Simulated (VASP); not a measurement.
# NaAcO2 (R-3m) in VASP: density of states with PBEsol

Aim: the density of states of NaAcO2 with PBEsol.

Everything below comes from runs of VASP 6.6.1. Logs are shortened: lines on timing, memory, paths and dates and some standing lists are left out, and cuts for length are marked.

### Step 1. The cell of the first run

It takes space group R-3m (No. 166, trigonal). Conventional cell: a = 3.785 Å, b = 3.785 Å, c = 16.758 Å, α = 90.00°, β = 90.00°, γ = 120.00°. Within 3.5 Å of Na (site symmetry -3m) lie 6 O at 2.68 Å. Within 3.3 Å of Ac (site symmetry -3m) lie 6 O at 2.51 Å. O (site symmetry 3m) has 3 Ac at 2.51 Å and 3 Na at 2.68 Å and 3 O at 3.30 Å within 3.3 Å.

### Step 2. Density of states, PBEsol

File POSCAR:

```
NaAcO2
1.0
    1.8922675934      1.0925012044      5.5860173218
   -1.8922675934      1.0925012044      5.5860173218
    0.0000000000     -2.1850024088      5.5860173218
Na Ac O
1 1 2
Direct
    0.5000000000      0.5000000000      0.5000000000
    0.0000000000      0.0000000000      0.0000000000
    0.2597143960      0.2597143960      0.2597143960
    0.7402856040      0.7402856040      0.7402856040
```

File INCAR.step1:

```
  ALGO = Normal
  EDIFF = 1E-6
  ENCUT = 520
  GGA = PS
  ISIF = 2
  ISMEAR = 0
  LASPH = True
  LCHARG = True
  LMAXMIX = 6
  LREAL = False
  LWAVE = False
  NBANDS = 23
  NELM = 100
  PREC = Accurate
  SIGMA = 0.05
```

File KPOINTS.step1:

```
k-points
0
Gamma
  8 8 8
```

File INCAR.step2:

```
  ALGO = Normal
  EDIFF = 1E-6
  ENCUT = 520
  GGA = PS
  ICHARG = 11
  ISIF = 2
  ISMEAR = -5
  LASPH = True
  LCHARG = False
  LMAXMIX = 6
  LORBIT = 10
  LREAL = False
  LWAVE = False
  NEDOS = 1001
  NELM = 100
  PREC = Accurate
  SIGMA = 0.05
```

File KPOINTS.step2:

```
k-points
0
Gamma
  12 12 12
```

Potentials or basis: VASP PAW PBE potentials, release 64 (Na_pv, Ac, O).

Started as:

```console
$ cat potpaw_PBE.64/Na_pv/POTCAR potpaw_PBE.64/Ac/POTCAR potpaw_PBE.64/O/POTCAR > POTCAR
$ cp INCAR.step1 INCAR
$ cp KPOINTS.step1 KPOINTS
$ mpirun -np 1 vasp_std > vasp.out
$ cp INCAR.step2 INCAR
$ cp KPOINTS.step2 KPOINTS
$ mpirun -np 1 vasp_std > vasp.out
```

OUTCAR:

```text
EDIFF = 1E-6
   ENCUT = 520
   GGA = PS
   ICHARG = 11
   ISIF = 2
   ISMEAR = -5
   LASPH = True
   LORBIT = 10
   LREAL = False
   NELM = 100
   PREC = Accurate

 ion  position               nearest neighbor table
   1  0.500  0.500  0.500-
   2  0.000  0.000  0.000-   4 2.51   3 2.51   4 2.51   4 2.51   3 2.51   3 2.51
   3  0.260  0.260  0.260-   2 2.51   2 2.51   2 2.51
   4  0.740  0.740  0.740-   2 2.51   2 2.51   2 2.51

  LATTYP: Found a trigonal (rhomboedric) cell.
 ALAT       =     5.9981518025
 COS(alpha) =     0.8009509113

  Lattice vectors:

 A1 = (   1.8922675934,   1.0925012044,   5.5860173218)
 A2 = (  -1.8922675934,   1.0925012044,   5.5860173218)
 A3 = (   0.0000000000,  -2.1850024088,   5.5860173218)

Analysis of symmetry for initial positions (statically):
=====================================================================
 Subroutine PRICEL returns:
 Original cell was already a primitive cell.

 Routine SETGRP: Setting up the symmetry group for a
 trigonal (rhombohedral) supercell.

 Subroutine GETGRP returns: Found 12 space group operations
 (whereof 12 operations were pure point group operations)
 out of a pool of 12 trial point group operations.

The static configuration has the point symmetry D_3d.

Analysis of symmetry for dynamics (positions and initial velocities):
=====================================================================
 Subroutine PRICEL returns:
 Original cell was already a primitive cell.

 Routine SETGRP: Setting up the symmetry group for a
 trigonal (rhombohedral) supercell.

 Subroutine GETGRP returns: Found 12 space group operations
 (whereof 12 operations were pure point group operations)
 out of a pool of 12 trial point group operations.

The dynamic configuration has the point symmetry D_3d.

 Subroutine INISYM returns: Found 12 space group operations
 (whereof 12 operations are pure point group operations),
 and found     1 'primitive' translations

----------------------------------------------------------------------------------------

                                     Primitive cell

  volume of cell :      69.2880

  direct lattice vectors                    reciprocal lattice vectors
     1.892267593  1.092501204  5.586017322     0.264233242  0.152555133  0.059672807
    -1.892267593  1.092501204  5.586017322    -0.264233242  0.152555133  0.059672807
     0.000000000 -2.185002409  5.586017322     0.000000000 -0.305110266  0.059672807

  length of vectors
     5.998151803  5.998151803  5.998151803     0.310890847  0.310890847  0.310890847

  position of ions in fractional coordinates (direct lattice)
     0.500000000  0.500000000  0.500000000
     0.000000000  0.000000000  0.000000000
     0.259714396  0.259714396  0.259714396
     0.740285604  0.740285604  0.740285604

  ion indices of the primitive-cell ions
   primitive index   ion index
                 1           1
                 2           2
                 3           3
                 4           4

----------------------------------------------------------------------------------------

 KPOINTS: k-points

Automatic generation of k-mesh.
 Grid dimensions read from file:
 generate k-points for:   12   12   12

 Generating k-lattice:

  Cartesian coordinates                     Fractional coordinates (reciprocal lattice)
     0.022019437  0.012712928  0.004972734     0.083333333  0.000000000  0.000000000
    -0.022019437  0.012712928  0.004972734     0.000000000  0.083333333  0.000000000
     0.000000000 -0.025425856  0.004972734     0.000000000  0.000000000  0.083333333

  Length of vectors
     0.025907571  0.025907571  0.025907571

  Shift w.r.t. Gamma in fractional coordinates (k-lattice)
     0.000000000  0.000000000  0.000000000

 TETIRR: Found    864 inequivalent tetrahedra from    10368

 Subroutine IBZKPT returns following result:
 ===========================================

 Found    189 irreducible k-points:

 Following reciprocal coordinates:
            Coordinates               Weight
  0.000000  0.000000  0.000000      1.000000
  0.083333  0.000000  0.000000      6.000000
  0.166667  0.000000  0.000000      6.000000
  0.250000  0.000000  0.000000      6.000000
  0.333333 -0.000000  0.000000      6.000000
  0.416667  0.000000  0.000000      6.000000
[... 16 lines left out ...]
  0.500000  0.166667  0.000000     12.000000
 -0.416667  0.166667 -0.000000     12.000000
 [... further k-points ...]
   k-points           NKPTS =    189   k-points in BZ     NKDIM =    189   number of bands    NBANDS=     19
   number of dos      NEDOS =   1001   number of ions     NIONS =      4
   total plane-waves  NPLWV = 110592
   dimension x,y,z NGX =    48 NGY =   48 NGZ =   48
   dimension x,y,z NGXF=    96 NGYF=   96 NGZF=   96
   ions per type =               1   1   2
   NGX,Y,Z   is equivalent  to a cutoff of  13.30, 13.30, 13.30 a.u.
   NGXF,Y,Z  is equivalent  to a cutoff of  26.61, 26.61, 26.61 a.u.
 SYSTEM =  unknown system
   PREC   = accura    normal or accurate (medium, high low for compatibility)
   ISTART =      0    job   : 0-new  1-cont  2-samecut
   ICHARG =     11    charge: 1-file 2-atom 10-const
   ISPIN  =      1    spin polarized calculation?
   LNONCOLLINEAR =      F non collinear calculations
   LSORBIT =      F    spin-orbit coupling
   LASPH  =      T    aspherical Exc in radial PAW
   ENCUT  =  520.0 eV  38.22 Ry    6.18 a.u.  11.15 11.15 11.15*2*pi/ulx,y,z
   NELM   =    100;   NELMIN=  2; NELMDL=  0     # of ELM steps
   EDIFF  = 0.1E-05   stopping-criterion for ELM
   LREAL  =      F    real-space projection
   EDIFFG = 0.1E-04   stopping-criterion for IOM
   NSW    =      0    number of steps for IOM
   IBRION =     -1    ionic relax: 0-MD 1-quasi-New 2-CG
   NFREE  =      0    steps in history (QN), initial steepest desc. (CG)
   ISIF   =      2    stress and relaxation
   ISYM   =      2    0-nonsym 1-usesym 2-fastsym
   POTIM  = 0.5000    time-step for ionic-motion
   TEBEG  =    0.0;   TEEND  =   0.0 temperature during run
   PSTRESS=    0.0 pullay stress
   NELECT =      30.0000    total number of electrons
   NUPDOWN=      -1.0000    fix difference up-down
   EMIN   =  10.00;   EMAX   =-10.00  energy-range for DOS
   EFERMI =   0.00;   METHOD = LEGACY
   ISMEAR =    -5;   SIGMA  =   0.05  broadening in eV -4-tet -1-fermi 0-gaus
   EFERMI_NEDOS =   21; number of points for ismear=-14 and -15
   IALGO  =     38    algorithm
   IMIX   =      4    mixing-type and parameters
     AMIX     =   0.40;   BMIX     =  1.00
     AMIX_MAG =   1.60;   BMIX_MAG =  1.00
  volume/ion in A,a.u.               =      17.32       116.89
  Fermi-wavevector in a.u.,A,eV,Ry     =   1.238500  2.340425 20.869726  1.533882
  Thomas-Fermi vector in A             =   2.373022
   LORBIT       =     10    0 simple, 1 ext, 2 COOP (PROOUT), +10 PAW based schemes
   GGA     = PS    functional components
   LHFCALC =     F    Hartree Fock is set to
   AEXX    =    0.0000 exact exchange contribution
   IVDW    =     0    specifies the selected vdW correction
   LEPSILON=     F    determine dielectric tensor
   LRPA    =     F    only Hartree local field effects (RPA)
 non-spin polarized calculation
 Fermi weights with tetrahedron method with Bloechl corrections
  energy-cutoff  :      520.00
  volume of cell :       69.29
 maximum number of plane-waves:      1884
 NGX is ok and might be reduce to    48

 number of electron      29.9999998 magnetization

 Free energy of the ion-electron system (eV)
  ---------------------------------------------------
  ext. energy  EPLUGINS =         0.00000000
  ---------------------------------------------------
  free energy    TOTEN  =       -26.50750250 eV

  energy without entropy =      -26.50750250  energy(sigma->0) =      -26.50750250

 E-fermi :   3.1173     XC(G=0):  -9.9426

 val. band max:        3.0992081508   @ k =   0.5000   0.0000   0.0000
 cond. band min:       5.9438327098   @ k =   0.0000   0.0000   0.0000
 fundamental gap:      2.8446245589
 Fermi energy:         3.1173293909

 k-point     1 :       0.0000    0.0000    0.0000
  band No.  band energies     occupation
      1     -28.9337      2.00000
      2     -19.0918      2.00000
      3     -19.0093      2.00000
      4     -19.0093      2.00000
      5     -13.1168      2.00000
      6     -12.3988      2.00000
[... 11 lines left out ...]
     18       9.3304      0.00000
     19       9.4623      0.00000

 k-point     2 :       0.0833    0.0000    0.0000
  band No.  band energies     occupation
      1     -28.9227      2.00000
      2     -19.0909      2.00000
      3     -19.0113      2.00000
      4     -19.0097      2.00000
      5     -13.0863      2.00000
      6     -12.4862      2.00000
[... 11 lines left out ...]
     18       9.4031      0.00000
     19       9.9389      0.00000

 k-point     3 :       0.1667    0.0000    0.0000
  band No.  band energies     occupation
      1     -28.8925      2.00000
      2     -19.0886      2.00000
      3     -19.0169      2.00000
      4     -19.0109      2.00000
      5     -13.0081      2.00000
      6     -12.7055      2.00000
[... 11 lines left out ...]
     18       9.6110      0.00000
     19       9.7695      0.00000

 k-point     4 :       0.2500    0.0000    0.0000
  band No.  band energies     occupation
      1     -28.8508      2.00000
      2     -19.0856      2.00000
      3     -19.0245      2.00000
      4     -19.0125      2.00000
      5     -13.0773      2.00000
      6     -12.7976      2.00000
[... 407 lines left out ...]
     18       8.9247      0.00000
     19      10.7139      0.00000

 k-point    23 :       0.5000    0.1667    0.0000
  band No.  band energies     occupation
      1     -28.7656      2.00000
      2     -19.0800      2.00000
      3     -19.0360      2.00000
      4     -19.0200      2.00000
      5     -13.4249      2.00000
      6     -12.7422      2.00000
[... 11 lines left out ...]
     18       8.9968      0.00000
     19      10.4756      0.00000

 k-point    24 :      -0.4167    0.1667   -0.0000
  band No.  band energies     occupation
      1     -28.7556      2.00000
      2     -19.0794      2.00000
      3     -19.0373      2.00000
      4     -19.0208      2.00000
      5     -13.4783      2.00000
      6     -12.7172      2.00000
[... 11 lines left out ...]
     18       9.0736      0.00000
     19      10.3195      0.00000

 [... further k-points ...]
[... 5 lines left out ...]
  --------------------------------------------------------------------------------------
  -------------------------------------------------------------------------------------
  Total        0.0143397      0.0143397      0.0068590      0.0000000      0.0000000     -0.0000000
  in kB        0.3315822      0.3315822      0.1586043      0.0000000      0.0000000     -0.0000000
  external PRESSURE =       0.2739229 kB  Pullay stress =       0.0000000 kB

 VOLUME and BASIS-vectors are now :
 -----------------------------------------------------------------------------
  energy-cutoff  :      520.00
  volume of cell :       69.29
      direct lattice vectors                 reciprocal lattice vectors
     1.892267593  1.092501204  5.586017322     0.264233242  0.152555133  0.059672807
    -1.892267593  1.092501204  5.586017322    -0.264233242  0.152555133  0.059672807
     0.000000000 -2.185002409  5.586017322     0.000000000 -0.305110266  0.059672807

 POSITION                                       TOTAL-FORCE (eV/Angst)
 -----------------------------------------------------------------------------------
      0.00000      0.00000      8.37903         0.000000      0.000000     -0.000000
      0.00000      0.00000      0.00000        -0.000000      0.000000     -0.000000
      0.00000      0.00000      4.35231        -0.000000     -0.000000     -0.005350
      0.00000      0.00000     12.40574        -0.000000      0.000000      0.005350
 -----------------------------------------------------------------------------------
    total drift:                                0.000000      0.000000     -0.000000

  FREE ENERGIE OF THE ION-ELECTRON SYSTEM (eV)
  ---------------------------------------------------
  free  energy   TOTEN  =       -26.5075024975 eV

  energy  without entropy=      -26.5075024975  energy(sigma->0) =      -26.50750250

 total charge

# of ion       s       p       d       f       tot
--------------------------------------------------
    1        0.049   5.982   0.000   0.000   6.031
    2        2.061   5.644   0.578   0.235   8.518
    3        1.559   3.395   0.000   0.000   4.954
    4        1.559   3.395   0.000   0.000   4.954
--------------------------------------------------
tot          5.228  18.416   0.578   0.235  24.457
```

It took 7.7 min on 1 thread of AMD EPYC 9R45 (Zen 5), shared host; peak memory 0.52 GiB.

What came out:

* Valence electrons inside the program's atomic spheres: Na 6.03; Ac 8.52; O 4.95

Levels at points of the mesh, in eV from the valence-band top:
```tsv
k point	band 12	band 13	band 14	band 15	band 16	band 17	band 18	band 19
(0.00, 0.00, 0.00)	-2.16	-0.87	-0.70	-0.70	2.84	6.23	6.23	6.36
(0.50, 0.00, 0.00)	-1.68	-1.03	-0.24	0.00	4.48	5.83	6.24	7.50
(0.50, 0.50, 0.00)	-1.13	-0.80	-0.35	-0.29	4.08	5.79	6.72	7.28
(0.50, 0.50, 0.50)	-2.01	-1.89	-0.78	-0.78	4.83	5.40	6.25	6.37
```

Caveat: the PAW data sets were made with another functional, which shifts forces and pressure a little; spin-orbit coupling is left out, which moves the levels of the heavy elements.
